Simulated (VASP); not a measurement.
The cell holds one PdIn (CsCl type) (110) slab, with vacuum along c, ions free to move until forces fall under 0.03 eV/Å, no reconstruction beyond this cell, dipole correction on.

Given:

```xyz
8
Lattice="4.5962 0.0000 0.0000 0.0000 3.2500 0.0000 0.0000 0.0000 24.1924" Properties=species:S:1:pos:R:3 pbc="T T T"
In     3.4471     1.6250     8.5354
In     1.1490     1.6250    10.9180
In     3.4471     1.6250    13.2744
In     1.1490     1.6250    15.6570
Pd     1.1490     0.0000     8.7609
Pd     3.4471     0.0000    11.0277
Pd     1.1490     0.0000    13.1647
Pd     3.4471     0.0000    15.4315
```

Level of theory: PBEsol GGA, VASP's PBE PAW potentials (set 64) (plane waves; VASP). Numerical set-up: 400 eV cut-off, 6×9×1 Γ-centred mesh, first-order Methfessel-Paxton smearing of 0.10 eV, potentials In_d Pd.

Slab and bulk use different k-meshes, so the surface energy is good to a few per cent at best. Unless said otherwise, spin-orbit coupling is left out, though it shifts the bands of the heavy elements here.

### Question
Predict its surface energy, work function, band gap (on the k-mesh).

### Answer

```yaml
surface_energy: 0.90 J/m^2
work_function: 4.52 eV
band gap (on the k-mesh): none (metal, semimetal or under 0.01 eV)
```

The cell is a thin slab with vacuum, built from PdIn (CsCl type): (110) face.
